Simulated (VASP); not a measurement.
# RbCoF3 (P1) in VASP: single point with PBE+U

Aim: the single point of RbCoF3 with PBE+U.

Everything below comes from runs of VASP 6.6.1. Logs are shortened: lines on timing, memory, paths and dates and some standing lists are left out, and cuts for length are marked.

## (1) The structure

The typed cell holds 5 atoms: a = 4.048 Å, b = 4.119 Å, c = 4.074 Å, α = 89.40°, β = 90.29°, γ = 90.45°.

The cell was built by a generator and needn't be a form met in nature.

## (2) Single point, PBE+U, collinear spin, typed start

Contents of INCAR:

```
SYSTEM = RbCoF3
ALGO = Normal
EDIFF = 1E-6
ENCUT = 520
GGA = PE
ISIF = 2
ISMEAR = -5
ISPIN = 2
LASPH = .TRUE.
LCHARG = .TRUE.
LDAU = .TRUE.
LDAUJ = 0 0 0
LDAUL = -1 -1 2
LDAUPRINT = 1
LDAUTYPE = 2
LDAUU = 0 0 1.36
LELF = .TRUE.
LMAXMIX = 4
LORBIT = 11
LREAL = .FALSE.
LVHAR = .TRUE.
LWAVE = .FALSE.
MAGMOM = 0 0 0 0 0.13
NBANDS = 32
NELM = 150
PREC = Accurate
SIGMA = 0.1
```

Contents of KPOINTS:

```
k-points
0
G
  5 5 5
  0 0 0
```

Contents of POSCAR:

```
RbCoF3
1.0
    4.0477810000     -0.0159150000     -0.0102140000
   -0.0159150000      4.1186810000      0.0212570000
   -0.0102140000      0.0212570000      4.0742510000
Rb F Co
1 3 1
Direct
    0.9813670000      0.9833880000      0.0059750000
    0.9667070000      0.5439860000      0.4644010000
    0.5077080000      0.0400680000      0.4739930000
    0.4915430000      0.5255010000      0.9963060000
    0.5006990000      0.5280860000      0.5746510000
```

Potentials or basis: VASP PAW PBE potentials, release 64 (Rb_sv, F, Co).

On the command line:

```sh
> cat potpaw_PBE.64/Rb_sv/POTCAR potpaw_PBE.64/F/POTCAR potpaw_PBE.64/Co/POTCAR > POTCAR
> mpirun -np 1 vasp_std > vasp.out
```

OUTCAR:

```text
SYSTEM = RbCoF3
   EDIFF = 1E-6
   ENCUT = 520
   GGA = PE
   ISIF = 2
   ISMEAR = -5
   ISPIN = 2
   LASPH = .TRUE.
   LORBIT = 11
   LREAL = .FALSE.
   NELM = 150
   PREC = Accurate

 ion  position               nearest neighbor table
   1  0.981  0.983  0.006-   2 2.59   3 2.72   4 2.73   4 2.81   3 2.86   2 2.87   3 2.90   2 2.99
                             4 3.00   4 3.03   3 3.05   2 3.18   5 3.22   5 3.35   5 3.44   5 3.52
   2  0.967  0.544  0.464-   5 1.94   5 2.21   1 2.59   1 2.87   1 2.99   1 3.18
   3  0.508  0.040  0.474-   5 2.06   5 2.14   1 2.72   1 2.86   1 2.90   1 3.05
   4  0.492  0.526  0.996-   5 1.72   5 2.36   1 2.73   1 2.81   1 3.00   1 3.03
   5  0.501  0.528  0.575-   4 1.72   2 1.94   3 2.06   3 2.14   2 2.21   4 2.36   1 3.22   1 3.35
                             1 3.44   1 3.52   1 3.55   1 3.64   1 3.80   1 3.85

  LATTYP: Found a triclinic cell.
 ALAT       =     5.7287321943
 B/A-ratio  =     0.7065830687
 C/A-ratio  =     1.0060348592
 COS(alpha) =     0.0020099416
 COS(beta)  =     0.4989227756
 COS(gamma) =     0.7029909744

  Lattice vectors:

 A1 = (  -4.0375670000,  -0.0053420000,  -4.0640370000)
 A2 = (  -4.0477810000,   0.0159150000,   0.0102140000)
 A3 = (  -0.0057010000,   4.0974240000,  -4.0529940000)

Analysis of symmetry for initial positions (statically):
=====================================================================
 Subroutine PRICEL returns:
 Original cell was already a primitive cell.

 Routine SETGRP: Setting up the symmetry group for a
 triclinic supercell.

 Subroutine GETGRP returns: Found  1 space group operations
 (whereof  1 operations were pure point group operations)
 out of a pool of  2 trial point group operations.

The static configuration has the point symmetry C_1 .

Analysis of symmetry for dynamics (positions and initial velocities):
=====================================================================
 Subroutine PRICEL returns:
 Original cell was already a primitive cell.

 Routine SETGRP: Setting up the symmetry group for a
 triclinic supercell.

 Subroutine GETGRP returns: Found  1 space group operations
 (whereof  1 operations were pure point group operations)
 out of a pool of  2 trial point group operations.

The dynamic configuration has the point symmetry C_1 .

Analysis of structural, dynamic, and magnetic symmetry:
=====================================================================
 Subroutine PRICEL returns:
 Original cell was already a primitive cell.

 Routine SETGRP: Setting up the symmetry group for a
 triclinic supercell.

 Subroutine GETGRP returns: Found  1 space group operations
 (whereof  1 operations were pure point group operations)
 out of a pool of  2 trial point group operations.

The overall configuration has the point symmetry C_1 .

 Subroutine INISYM returns: Found  1 space group operations
 (whereof  1 operations are pure point group operations),
 and found     1 'primitive' translations

----------------------------------------------------------------------------------------

                                     Primitive cell

  volume of cell :      67.9207

  direct lattice vectors                    reciprocal lattice vectors
     4.047781000 -0.015915000 -0.010214000     0.247054230  0.000951472  0.000614392
    -0.015915000  4.118681000  0.021257000     0.000951472  0.242806379 -0.001264433
    -0.010214000  0.021257000  4.074251000     0.000614392 -0.001264433  0.245452024

  length of vectors
     4.047825174  4.118766603  4.074319256     0.247056826  0.242811536  0.245456050

  position of ions in fractional coordinates (direct lattice)
     0.981367000  0.983388000  0.005975000
     0.966707000  0.543986000  0.464401000
     0.507708000  0.040068000  0.473993000
     0.491543000  0.525501000  0.996306000
     0.500699000  0.528086000  0.574651000

  ion indices of the primitive-cell ions
   primitive index   ion index
                 1           1
                 2           2
                 3           3
                 4           4
                 5           5

----------------------------------------------------------------------------------------

 KPOINTS: k-points

Automatic generation of k-mesh.
[... 52 lines left out ...]
   total plane-waves  NPLWV =  28800
   dimension x,y,z NGX =    30 NGY =   32 NGZ =   30
   dimension x,y,z NGXF=    60 NGYF=   64 NGZF=   60
   ions per type =               1   3   1
   NGX,Y,Z   is equivalent  to a cutoff of  12.32, 12.92, 12.24 a.u.
   NGXF,Y,Z  is equivalent  to a cutoff of  24.64, 25.83, 24.48 a.u.
 SYSTEM =  RbCoF3
   PREC   = accura    normal or accurate (medium, high low for compatibility)
   ISTART =      0    job   : 0-new  1-cont  2-samecut
   ICHARG =      2    charge: 1-file 2-atom 10-const
   ISPIN  =      2    spin polarized calculation?
   LNONCOLLINEAR =      F non collinear calculations
   LSORBIT =      F    spin-orbit coupling
   LASPH  =      T    aspherical Exc in radial PAW
   ENCUT  =  520.0 eV  38.22 Ry    6.18 a.u.   7.53  7.66  7.58*2*pi/ulx,y,z
   NELM   =    150;   NELMIN=  2; NELMDL= -5     # of ELM steps
   EDIFF  = 0.1E-05   stopping-criterion for ELM
   LREAL  =      F    real-space projection
   EDIFFG = 0.1E-04   stopping-criterion for IOM
   NSW    =      0    number of steps for IOM
   IBRION =     -1    ionic relax: 0-MD 1-quasi-New 2-CG
   NFREE  =      0    steps in history (QN), initial steepest desc. (CG)
   ISIF   =      2    stress and relaxation
   ISYM   =      2    0-nonsym 1-usesym 2-fastsym
   POTIM  = 0.5000    time-step for ionic-motion
   TEBEG  =    0.0;   TEEND  =   0.0 temperature during run
   PSTRESS=    0.0 pullay stress
   NELECT =      39.0000    total number of electrons
   NUPDOWN=      -1.0000    fix difference up-down
   EMIN   =  10.00;   EMAX   =-10.00  energy-range for DOS
   EFERMI =   0.00;   METHOD = LEGACY
   ISMEAR =    -5;   SIGMA  =   0.10  broadening in eV -4-tet -1-fermi 0-gaus
   EFERMI_NEDOS =   21; number of points for ismear=-14 and -15
   IALGO  =     38    algorithm
   IMIX   =      4    mixing-type and parameters
     AMIX     =   0.40;   BMIX     =  1.00
     AMIX_MAG =   1.60;   BMIX_MAG =  1.00
  volume/ion in A,a.u.               =      13.58        91.67
  Fermi-wavevector in a.u.,A,eV,Ry     =   1.360700  2.571350 25.191248  1.851504
  Thomas-Fermi vector in A             =   2.487340
   LORBIT       =     11    0 simple, 1 ext, 2 COOP (PROOUT), +10 PAW based schemes
 LDA+U is selected, type is set to LDAUTYPE =  2
   angular momentum for each species LDAUL =    -1   -1    2
   U (eV)           for each species LDAUU =   0.0  0.0  1.4
   J (eV)           for each species LDAUJ =   0.0  0.0  0.0
   GGA     = PE    functional components
   LHFCALC =     F    Hartree Fock is set to
   AEXX    =    0.0000 exact exchange contribution
   IVDW    =     0    specifies the selected vdW correction
   LEPSILON=     F    determine dielectric tensor
   LRPA    =     F    only Hartree local field effects (RPA)
 spin polarized calculation
 Fermi weights with tetrahedron method with Bloechl corrections
  energy-cutoff  :      520.00
  volume of cell :       67.92
 maximum number of plane-waves:      1846
 NGX is ok and might be reduce to    30
   NGX = 15   NGY = 15   NGZ = 15

atom =   5  type =  3  l = 2

 onsite density matrix

spin component  1

  0.9629 -0.0005 -0.0006 -0.0009  0.0004
 -0.0005  0.9747  0.0003 -0.0012 -0.0014
 -0.0006  0.0003  1.0153  0.0001 -0.0012
 -0.0009 -0.0012  0.0001  0.9767 -0.0035
  0.0004 -0.0014 -0.0012 -0.0035  0.9994

spin component  2

  0.8195 -0.1646  0.1881  0.1939  0.0010
 -0.1646  0.5887 -0.0535  0.3829  0.1353
  0.1881 -0.0535  0.2223  0.0348 -0.0087
  0.1939  0.3829  0.0348  0.4932  0.1085
  0.0010  0.1353 -0.0087  0.1085  0.1516

 occupancies and eigenvectors

  o =  0.0676  v =  0.0000  0.0000  0.0000  0.0000  0.0000 -0.3221 -0.6394  0.0268  0.6792  0.1595      0.0000  0.0000  0.0000  0.0000  0.0000  0.0000  0.0000  0.0000  0.0000  0.0000
  o =  0.1156  v =  0.0000  0.0000  0.0000  0.0000  0.0000  0.0397 -0.0476  0.0673 -0.2548  0.9627      0.0000  0.0000  0.0000  0.0000  0.0000  0.0000  0.0000  0.0000  0.0000  0.0000
  o =  0.1689  v =  0.0000  0.0000  0.0000  0.0000  0.0000  0.2402 -0.0937 -0.9627  0.0483  0.0656      0.0000  0.0000  0.0000  0.0000  0.0000  0.0000  0.0000  0.0000  0.0000  0.0000
  o =  0.9588  v =  0.0000  0.0000  0.0000  0.0000  0.0000 -0.9094  0.1166 -0.2550 -0.3066 -0.0201      0.0000  0.0000  0.0000  0.0000  0.0000  0.0000  0.0000  0.0000  0.0000  0.0000
  o =  0.9628  v =  0.9961  0.0492  0.0110  0.0723 -0.0011  0.0000  0.0000  0.0000  0.0000  0.0000      0.0000  0.0000  0.0000  0.0000  0.0000  0.0000  0.0000  0.0000  0.0000  0.0000
  o =  0.9642  v =  0.0000  0.0000  0.0000  0.0000  0.0000  0.1003 -0.7527  0.0533 -0.6144 -0.2077      0.0000  0.0000  0.0000  0.0000  0.0000  0.0000  0.0000  0.0000  0.0000  0.0000
  o =  0.9738  v =  0.0778 -0.8606  0.0065 -0.4899 -0.1148  0.0000  0.0000  0.0000  0.0000  0.0000      0.0000  0.0000  0.0000  0.0000  0.0000  0.0000  0.0000  0.0000  0.0000  0.0000
  o =  0.9770  v =  0.0372  0.5046 -0.0046 -0.8562 -0.1039  0.0000  0.0000  0.0000  0.0000  0.0000      0.0000  0.0000  0.0000  0.0000  0.0000  0.0000  0.0000  0.0000  0.0000  0.0000
  o =  0.9999  v =  0.0131 -0.0461  0.0807 -0.1466  0.9847  0.0000  0.0000  0.0000  0.0000  0.0000      0.0000  0.0000  0.0000  0.0000  0.0000  0.0000  0.0000  0.0000  0.0000  0.0000
  o =  1.0155  v = -0.0124  0.0111  0.9966  0.0103 -0.0795  0.0000  0.0000  0.0000  0.0000  0.0000      0.0000  0.0000  0.0000  0.0000  0.0000  0.0000  0.0000  0.0000  0.0000  0.0000

 number of electron      39.0000007 magnetization       3.0000706

 Free energy of the ion-electron system (eV)
  ---------------------------------------------------
  ext. energy  EPLUGINS =         0.00000000
  ---------------------------------------------------
  free energy    TOTEN  =       -23.03070574 eV

  energy without entropy =      -23.03070574  energy(sigma->0) =      -23.03070574

 E-fermi :   2.3419     XC(G=0): -10.0698

 val. band max:        2.3248573612   @ k =  -0.0000   0.0000   0.4000
 cond. band min:       3.7487713774   @ k =   0.2000   0.2000   0.0000
 fundamental gap:      1.4239140162
 Fermi energy:         2.3419481999

 spin component 1

 k-point     1 :       0.0000    0.0000    0.0000
  band No.  band energies     occupation
      1     -22.9665      1.00000
      2     -21.3397      1.00000
      3     -20.5159      1.00000
      4     -20.1832      1.00000
      5      -7.0991      1.00000
      6      -7.0716      1.00000
[... 1625 lines left out ...]
     30      16.2947      0.00000
     31      16.6861      0.00000

 [... further k-points ...]

 [bands above 31 left out]

------------------------ aborting loop because EDIFF is reached ----------------------------------------

  FORCE on cell =-STRESS in cart. coord.  units (eV):
  Direction    XX          YY          ZZ          XY          YZ          ZX
  --------------------------------------------------------------------------------------
  -------------------------------------------------------------------------------------
  Total        3.5659493      2.6736049      9.2960423      0.2444472     -0.3448060     -0.4354354
  in kB       84.1170047     63.0675368    219.2838887      5.7662519     -8.1336121    -10.2714633
  external PRESSURE =     122.1561434 kB  Pullay stress =       0.0000000 kB

 VOLUME and BASIS-vectors are now :
 -----------------------------------------------------------------------------
  energy-cutoff  :      520.00
  volume of cell :       67.92
      direct lattice vectors                 reciprocal lattice vectors
     4.047781000 -0.015915000 -0.010214000     0.247054230  0.000951472  0.000614392
    -0.015915000  4.118681000  0.021257000     0.000951472  0.242806379 -0.001264433
    -0.010214000  0.021257000  4.074251000     0.000614392 -0.001264433  0.245452024

 POSITION                                       TOTAL-FORCE (eV/Angst)
 -----------------------------------------------------------------------------------
      3.95665      4.03477      0.03522         0.284073      0.763570     -0.102537
      3.89962      2.23499      1.89378         1.066132     -0.310630      0.519554
      2.04961      0.16702      1.92683        -0.377456     -0.204781      0.487491
      1.97112      2.17773      4.06535        -0.349649     -0.096843      3.822877
      2.01245      2.17926      2.34738        -0.623101     -0.151315     -4.727386
 -----------------------------------------------------------------------------------
    total drift:                                0.000125      0.000767     -0.000376

  FREE ENERGIE OF THE ION-ELECTRON SYSTEM (eV)
  ---------------------------------------------------
  free  energy   TOTEN  =       -23.0307057434 eV

  energy  without entropy=      -23.0307057434  energy(sigma->0) =      -23.03070574

 total charge

# of ion       s       p       d       tot
------------------------------------------
    1        1.942   5.368   0.035   7.345
    2        1.735   4.369   0.000   6.104
    3        1.734   4.358   0.000   6.092
    4        1.738   4.400   0.000   6.138
    5        0.300   0.404   7.178   7.883
--------------------------------------------------
tot          7.450  18.899   7.212  33.561

 magnetization (x)

# of ion       s       p       d       tot
------------------------------------------
    1       -0.000   0.000  -0.000  -0.000
    2        0.005   0.067   0.000   0.072
    3        0.005   0.064   0.000   0.068
    4        0.004   0.084   0.000   0.088
    5        0.020   0.031   2.653   2.704
--------------------------------------------------
tot          0.033   0.246   2.653   2.932
```

Wall time 6.1 min (1 thread of AMD EPYC 9R14 (Zen 4), shared host); peak memory 0.31 GiB.

What came out:

| Item | Value |
| --- | --- |
| Free energy | -23.0307 eV |
| Pressure | 12.2 GPa |
| Largest force | 4.771 eV/Å |
| Band gap on the k mesh | 1.42 eV, indirect (least direct gap 1.72 eV) |
| Net moment | 3.00 μB per cell |
| Site moments | Rb -0.00; F +0.07, +0.09; Co +2.70 μB |
| Valence electrons inside the program's atomic spheres | Rb 7.34; F 6.10, 6.09, 6.14; Co 7.88 |

Forces on the atoms (eV/Å):
```
Rb   0.284  0.764 -0.103
F    1.066 -0.311  0.520
F   -0.377 -0.205  0.487
F   -0.350 -0.097  3.823
Co  -0.623 -0.151 -4.727
```

Eigenvalues of the final occupation matrices:
| site | spin | trace | eigenvalues |
| --- | --- | --- | --- |
| site 5 d | 1 | 4.93 | 0.96 0.97 0.98 1.00 1.02 |
| site 5 d | 2 | 2.28 | 0.07 0.12 0.17 0.96 0.96 |

Caveat: an odd mesh through Γ misses points on the zone boundary, where band edges often lie; a cell with one magnetic atom can't hold antiferromagnetic order, which such compounds often take; forces of over 1 eV/Å show positions far from the minimum, so gaps and moduli don't describe the material at rest.
